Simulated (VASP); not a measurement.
A convergence study with VASP on V (space group Im-3m): a few settings are varied, all else stays as given below, so the limit is that of these other settings.

```
V
1.0
   -1.50743     1.50743     1.50743
    1.50743    -1.50743     1.50743
    1.50743     1.50743    -1.50743
V
1
Direct
  0.00000   0.00000   0.00000
```

The numbers are results of PBE GGA, VASP's PBE PAW potentials (set 64) (plane waves; VASP), not measurements. The last row used: 300 eV cut-off, 22×22×22 Γ-centred mesh shifted by (0.5, 0.5, 0.5), Gaussian smearing of 0.10 eV, potentials V_sv.

| setting | E (eV/atom) | pressure (GPa) | irreducible k-points |
|---|---|---|---|
| 3×3×3 mesh | -8.8724 | 3.92 | 4 |
| 4×4×4 mesh | ? | ? | 6 |
| 5×5×5 mesh | -8.9553 | -4.29 | 10 |
| 6×6×6 mesh | -9.0255 | -4.99 | 14 |
| 7×7×7 mesh | -8.9966 | ? | 20 |
| 8×8×8 mesh | -8.9767 | -2.45 | 26 |
| 9×9×9 mesh | -8.9846 | -3.63 | 35 |
| 10×10×10 mesh | -8.9911 | -4.05 | 44 |
| 11×11×11 mesh | -8.9966 | -3.31 | 56 |
| 12×12×12 mesh | -9.0021 | -3.37 | 68 |
| 13×13×13 mesh | -8.9945 | -3.57 | 84 |
| 15×15×15 mesh | -8.9925 | -3.30 | 120 |
| 16×16×16 mesh | -8.9956 | -3.61 | 140 |
| 18×18×18 mesh | -8.9945 | -3.34 | 190 |
| 20×20×20 mesh | -8.9932 | -3.48 | 250 |
| 22×22×22 mesh | -8.9948 | -3.49 | 322 |

Q: Complete the blanks.

A: 
- 7×7×7 mesh, pressure (GPa): -3.35
- 4×4×4 mesh, E (eV/atom): -8.9973
- 4×4×4 mesh, pressure (GPa): -6.37

Left out are rungs that failed or repeat a setting and relaxations that didn't move; long series are thinned to 24 rows.

The structure is a typed V crystal (space group no. 229). The cell was not relaxed at this level. The run is not spin-polarised, so no magnetic state was tried.
